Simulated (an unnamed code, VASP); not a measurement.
# TeWSe (2H-WSeTe monolayer): VASP beside the unnamed code

Aim: how closely do two programs agree when they are given the same cell, functional and k mesh? Of the first pair: The structure shown is the start of the unnamed-code relaxation below; VASP solves that cell, so the two are compared at the walk's first step.

Program: the unnamed code. Level of theory: plane waves, with VASP 6.6.1 beside it; PBE. Results are calculated unless marked as measured.

## Step 1: The starting structure

The cell holds 3 atoms: 1 Te, 1 W and 1 Se. Cell: a = 3.435 Å, b = 3.435 Å, c = 31.515 Å, α = 90.0°, β = 90.0°, γ = 120.0°. Vacuum lies along c. The height across the vacuum is the one that the program set for its solve, not the one typed.

## Step 2: unnamed code: relaxation, PBE

The unnamed code runs on its default PAW (the set named soft_2) files.

The two programs are compared at the cell with which this relaxation starts, whose forces are those of its first step.

Contents of input.yaml:

```yaml
crystal:
  lattice:
    - [3.435, 0.0, 0.0]
    - [-1.7175, 2.974797262, 0.0]
    - [0.0, 0.0, 21.8575467564]
  atoms:
    - { symbol: Te, position: [0.3333333333, 0.6666666667, 0.411757097] }
    - { symbol: W, position: [0.0, 0.0, 0.5059091631] }
    - { symbol: Se, position: [0.3333333333, 0.6666666667, 0.588242903] }
  periodic: [true, true, false]
kpoints:
  mp_grid: { grid: [9, 9, 1] }
hamiltonian:
  xc: pbe
scf:
  occupations: { method: fermi_dirac, width: 0.05 }
relax:
  f_tol: 0.01
  max_steps: 90
  cell: {}
```

Launch:

```console
$ dft run input.yaml --threads 4 --pin off --max-ram 8192MiB --backend cpu --events-out ev --progress --plain --runs-dir out
```

Numbers of over 12 decimals in the logs are rounded to 6 here.

The log of the run:

```text
Warning: crystal.periodic: the lattice vector that does not repeat stood 0.000° off the slab's normal, 21.858 Å along it as the deck builds it. The run solves the slab on a vector along the normal, 31.515 Å long, with every atom where it was (on the deck's vector they left 18.00 Å outside them, and the widest stretch free of ions among them is 2.06 Å). A fractional position that the run reports is one of the run's ce [...]
crystal.periodic: the lattice vector that does not repeat stood 0.000° off the slab's normal, 21.858 Å along it as the deck builds it. The run solves the slab on a vector along the normal, 31.515 Å long, with every atom where it was (on the deck's vector they left 18.00 Å outside them, and the widest stretch free of ions among them is 2.06 Å). A fractional position that the run reports is one of the run's cell, which [...]
Engine: dft, x86_64-unknown-linux-gnu
Pseudopotentials: kind: paw
Pseudopotential: Te, paw, valence charge 16, recommended cutoff 420 eV (normal), Te.paw
Pseudopotential: W, paw, valence charge 14, recommended cutoff 420 eV (normal), W.paw
Pseudopotential: Se, paw, valence charge 16, recommended cutoff 420 eV (normal), Se.paw
Functional definition: PBE
  parameter kappa = 0.804
  parameter beta = 0.066725
  exchange = pbe_x(kappa = kappa, mu = beta*pi^2/3)
  correlation = pbe_c(beta = beta)
Crystal: 3 atoms, lattice volume = 322.035 Å³
Basis set: ecut = 420 eV, 6273 PW (Γ), exchange–correlation on 48×48×432 points (8 copies of the dense FFT grid, shifted against one another)
Bands: 28, of which v1, the nominal top of the filled ones, is band 23 counted from 1 (22 counted from 0)
Symmetry: 6 space group operations
Space group: P3m1 (ITA 156), of the structure as read, at distance tolerance 6.9e-5 Å
k-points: 12 of 81 (time reversal used)
Non-local potential: Te, projectors of the file, l = 0: 2, l = 1: 2, l = 2: 2, l = 3: 2
Non-local potential: W, projectors of the file, l = 0: 3, l = 1: 2, l = 2: 2, l = 3: 1
Non-local potential: Se, projectors of the file, l = 0: 2, l = 1: 2, l = 2: 3, l = 3: 1
PAW form: soft (Blöchl's): semilocal exchange-correlation on the pseudo side does not see the compensation charge
PAW one-centre angular grid: Te, 590 points (default); XC on 64 Gauss nodes
PAW one-centre angular grid: W, 590 points (default); XC on 64 Gauss nodes
PAW one-centre angular grid: Se, 590 points (default); XC on 64 Gauss nodes
Initial density: superposition of atomic densities (neutral atoms: chi_scale 0, normalization atom), corrected by the library's trained network
Initial wavefunctions: pseudopotential atomic-orbital guess
Functional: x = pbe(κ = 0.804, μ = 0.219515), c = pbe(β = 0.066725)
SCF iter   1: F=—  HF=-22834.281444 eV  |F-HF|=—  |Δ(HF+E_count)|=         —  Δρ=2.37e-3  dr2=3.01e-2  ethr=1.77e-3  ⟨swp⟩=13.3  Hψ=2294  notcnv=0
[...]
SCF iter   4: F=—  HF=-22834.698719 eV  |F-HF|=—  |Δ(HF+E_count)|=   4.65e-4  Δρ=1.32e-3  dr2=3.75e-2  ethr=6.32e-5  ⟨swp⟩=3.4  Hψ=625  notcnv=0  defer=3
SCF iter   5: F=—  HF=-22834.695502 eV  |F-HF|=—  |Δ(HF+E_count)|=   3.22e-3  Δρ=3.52e-4  dr2=2.48e-4  ethr=6.32e-5  ⟨swp⟩=3.0  Hψ=528  notcnv=0  defer=3
SCF iter   6: F=—  HF=-22834.695424 eV  |F-HF|=—  |Δ(HF+E_count)|=   7.77e-5  Δρ=1.06e-4  dr2=5.26e-5  ethr=5.40e-7  ⟨swp⟩=4.0  Hψ=677  notcnv=0  defer=3
SCF iter   7: F=—  HF=-22834.695428 eV  |F-HF|=—  |Δ(HF+E_count)|=   4.02e-6  Δρ=1.68e-5  dr2=6.95e-6  ethr=1.14e-7  ⟨swp⟩=3.0  Hψ=520  notcnv=0  defer=3
SCF iter   8: F=—  HF=-22834.695428 eV  |F-HF|=—  |Δ(HF+E_count)|=   3.77e-7  Δρ=5.22e-6  dr2=3.15e-7  ethr=6.52e-10  ⟨swp⟩=6.5  Hψ=1876  notcnv=0
SCF iter   9: F=-22834.695428 eV  HF=-22834.695428 eV  |F-HF|=2.81e-8  |Δ(HF+E_count)|=   9.79e-8  Δρ=1.42e-6  dr2=8.85e-9  ethr=6.52e-10  ⟨swp⟩=5.6  Hψ=1173  notcnv=0
SCF 2 converged in 9 iterations: F = -22834.695428 eV  dr2 = 8.85e-9
relax step   2: F+E_penalty+E_count = -22834.69542810 eV  Δ(F+E_penalty+E_count) = -4.087e-1 eV  max|allowed force component| = 4.891e-1 eV/Å  Δτ_max = 0.1988 Å  P = +1.336 N/m  Ω = 319.490 Å³  energy of the carried Pulay correction = +9.704e-5 eV  fix = [c, alpha, beta]  reactions: c +0.000 N/m  (9 SCF iters, dr2 threshold 3.00e-7 eV, accepted)
[...]
relax step   3: F+E_penalty+E_count = -22834.70570434 eV  Δ(F+E_penalty+E_count) = -1.028e-2 eV  max|allowed force component| = 1.028e-1 eV/Å  Δτ_max = 0.0251 Å  P = -0.258 N/m  Ω = 322.753 Å³  energy of the carried Pulay correction = -2.725e-5 eV  fix = [c, alpha, beta]  reactions: c -0.000 N/m  (7 SCF iters, dr2 threshold 3.00e-7 eV, accepted)
[...]
relax step   4: F+E_penalty+E_count = -22834.70632905 eV  Δ(F+E_penalty+E_count) = -6.247e-4 eV  max|allowed force component| = 2.697e-3 eV/Å  Δτ_max = 0.0059 Å  P = -0.015 N/m  Ω = 322.484 Å³  energy of the carried Pulay correction = -1.706e-5 eV  fix = [c, alpha, beta]  reactions: c -0.000 N/m  (6 SCF iters, dr2 threshold 3.00e-7 eV, accepted)
[...]
relax step   5: F+E_penalty+E_count = -22834.70634603 eV  Δ(F+E_penalty+E_count) = -1.698e-5 eV  max|allowed force component| = 2.689e-3 eV/Å  Δτ_max = 0.0000 Å  P = -0.013 N/m  Ω = 322.484 Å³  fix = [c, alpha, beta]  reactions: c -0.000 N/m  stress off target by 1.32e-2 N/m on what of the cell is left free  SCF on the basis re-selected at this cell (its energy is not comparable with the rows above)  (7 SCF iters)
basis re-selected at this cell: Δ(F+E_penalty+E_count) = -1.698e-5 eV, ΔP = +0.002 N/m vs the last step (what re-selecting the basis moved, of the pressure what is left beyond the Pulay correction that the steps carried, after the strain that the cell walked since its last selection, with what the two solves' SCF thresholds leave and, on support functions, any second-order correction that the steps lacked; it is no m [...]
SCF converged after 7 iterations
Free energy (F): -22834.706346 eV
Harris-Foulkes:  -22834.706346 eV  (|F-HF|=8.32e-8)
Internal energy: -22834.706346 eV  (E = F + TS)
E sigma→0 (E₀):  -22834.706346 eV
Entropy (-TS):   -0.000000 eV (-0.000 meV/atom)
Fermi energy:    -4.254526 eV
--- Per-component energies (eV) ---
  E_band       = -1530.933534
  E_kinetic    = 749.575428
  E_local      = -118415.405575  (includes V_loc(G=0)·N_el)
  E_nonlocal   = -903.949834
  E_hartree    = 58883.783872
  E_xc         = -495.325454
  E_vxc        = -441.030129  (∫ρ·V_xc dr)
  E_paw        = -15137.141908  (= ΣΔE_a)
  E_vpaw       = -287.690321  (= ΣTr[D̂ρ^β])
  E_aug_tail   = -0.000829  (compensation charges beyond the density's cutoff)
  E_ewald      = 52483.757954
  E_smearing   = -0.000000  (= −TS)
  E_closure    = 0.000000  (closes the sum)
  Σ components = -22834.706346   (vs F -22834.706346, Δ=0.00e0)
--- Forces (eV/Å), atoms counted from 1 ---
  atom   1  Te    -0.00000000     0.00000000     0.00268885
  atom   2  W     -0.00000000    -0.00000000    -0.00079079
  atom   3  Se     0.00000000     0.00000000    -0.00189820
  max |Σ_I F_I| component: 1.33e-7 eV/Å
--- 2D stress c σ (N/m, compression-positive) ---
       -0.013249       0.000000       0.000000
        0.000000      -0.013249       0.000000
        0.000000       0.000000      -0.000000
  P = ½ c Tr σ = -0.0132 N/m
--- Relaxed structure (4 steps of the walk, 4 accepted, 1 SCFs on fresh bases) ---
  F+E_penalty+E_count = -22834.70634603 eV   max|allowed force component| = 2.689e-3 eV/Å   (the final SCF, on the basis selected at the relaxed cell)
  cell:  # Å, volume = 322.4843 Å³
    - [3.437397, 0.0, 0]
    - [-1.718699, 2.976873, 0]
    - [0, 0, 31.515094]
  atoms:
    - { symbol: Te, position: [0.333333, 0.666667, 0.291354] }
    - { symbol: W, position: [-1.1508319620887176e-19, -3.700743415524894e-17, 0.350780] }
    - { symbol: Se, position: [0.333333, 0.666667, 0.402302] }
```

Run time: 14 s. Hardware: 4 threads of Intel Xeon Platinum 8488C (Sapphire Rapids), shared host; peak memory 0.71 GiB.

The column dr2 measures how far the density is from self-consistency, as an energy; F and HF (Harris–Foulkes) agree once it is small.

## Step 3: VASP: single point, PBE, start cell, pair 1

The same cell, functional, mesh and smearing now go to VASP, with its own data sets.

Lines of VASP's logs that name or quote its potential files are left out.

Contents of INCAR:

```
SYSTEM = TeWSe
PREC = Accurate
ENCUT = 520
EDIFF = 1E-06
NELM = 120
ISMEAR = -1
SIGMA = 0.05
LREAL = .FALSE.
ALGO = Normal
GGA = PE
NBANDS = 15
LASPH = .TRUE.
LORBIT = 11
LWAVE = .FALSE.
LCHARG = .FALSE.
ISIF = 2
LDIPOL = .TRUE.
IDIPOL = 3
DIPOL = 0.5 0.5 0.348
LVHAR = .TRUE.
GGA_COMPAT = .FALSE.
EFERMI = MIDGAP
NELMDL = -8
```

Contents of POSCAR:

```
TeWSe
1.0
    3.4350000000      0.0000000000      0.0000000000
   -1.7175000000      2.9747970000      0.0000000000
    0.0000000000      0.0000000000     31.5150940000
Te W Se
1 1 1
Direct
    0.3333333333      0.6666666667      0.2855774443
    0.0000000000      0.0000000000      0.3508773605
    0.3333333333      0.6666666667      0.4079806013
```

Contents of KPOINTS:

```
Automatic mesh
0
Gamma
9 9 1
0 0 0
```

Potentials, in the order of the species: Te, W and Se (PBE family, release 64).

Launch:

```console
$ mpirun -np 1 vasp_std
```

The log of the run:

```text
[banner, memory and clock lines left out]
running    1 mpi-ranks, on    1 nodes
 distrk:  each k-point on    1 cores,    1 groups
 distr:  one band on    1 cores,    1 groups

 POSCAR found type information on POSCAR TeW Se
 POSCAR found :  3 types and       3 ions
 LDA part: xc-table for (Slater+PW92), standard interpolation
 POSCAR, INCAR and KPOINTS ok, starting setup
 FFT: planning ... GRIDC
 FFT: planning ... GRID_SOFT
 FFT: planning ... GRID
 WAVECAR not read
 entering main loop
       N       E                     dE             d eps       ncg     rms          rms(c)
DAV:   1     0.120341502549E+03    0.12034E+03   -0.52517E+03   360   0.816E+02
DAV:   2    -0.615002476091E+01   -0.12649E+03   -0.11904E+03   629   0.141E+02
DAV:   3    -0.208396470625E+02   -0.14690E+02   -0.14519E+02   500   0.601E+01
DAV:   4    -0.212073164713E+02   -0.36767E+00   -0.36532E+00   466   0.121E+01
DAV:   5    -0.212164778996E+02   -0.91614E-02   -0.91588E-02   506   0.182E+00
DAV:   6    -0.212166897010E+02   -0.21180E-03   -0.21179E-03   511   0.235E-01
DAV:   7    -0.212166962353E+02   -0.65343E-05   -0.65344E-05   557   0.335E-02
DAV:   8    -0.212166962845E+02   -0.49208E-07   -0.49345E-07   431   0.297E-03    0.163E+01
DAV:   9    -0.204286654251E+02    0.78803E+00   -0.37970E+00   536   0.124E+01    0.643E+00
DAV:  10    -0.203719326780E+02    0.56733E-01   -0.33487E+00   474   0.118E+01    0.503E+00
DAV:  11    -0.200491459147E+02    0.32279E+00   -0.79603E-01   488   0.577E+00    0.876E-01
DAV:  12    -0.200464871015E+02    0.26588E-02   -0.73936E-02   515   0.180E+00    0.287E-01
DAV:  13    -0.200451041343E+02    0.13830E-02   -0.70275E-03   493   0.572E-01    0.289E-01
DAV:  14    -0.200445147251E+02    0.58941E-03   -0.10672E-03   507   0.183E-01    0.167E-01
[...]
DAV:  20    -0.200441583113E+02   -0.85107E-04   -0.68389E-06   472   0.136E-02    0.465E-03
DAV:  21    -0.200441848439E+02   -0.26533E-04   -0.12203E-06   409   0.478E-03    0.300E-03
DAV:  22    -0.200442209768E+02   -0.36133E-04   -0.13589E-06   389   0.427E-03    0.151E-03
DAV:  23    -0.200442328487E+02   -0.11872E-04   -0.17935E-07   348   0.200E-03    0.753E-04
DAV:  24    -0.200442434269E+02   -0.10578E-04   -0.41782E-07   336   0.188E-03    0.919E-04
DAV:  25    -0.200442451474E+02   -0.17205E-05   -0.39743E-08   390   0.865E-04    0.399E-04
DAV:  26    -0.200442479724E+02   -0.28250E-05   -0.65913E-08   299   0.978E-04    0.304E-04
DAV:  27    -0.200442489137E+02   -0.94126E-06   -0.22776E-08   341   0.583E-04
   1 F= -.20044249E+02 E0= -.20044247E+02  d E =-.321006E-05
```

(Part 1 of 2 ends here.)

[Lines on the potential files, build, host, timing and source positions are cut from VASP's logs without a mark.]

[Logs are printed without paths, hosts, clocks, repeated set-up lines and the standing remarks that a program may print on its own settings, such as how far it seeks lower states.]

[Hosts, paths, dates, database ids (printed as entryN), source tags and the programs' standing remarks are cut or masked in the printed files.]

[VASP runs that did not converge can be left out without a line of their own.]
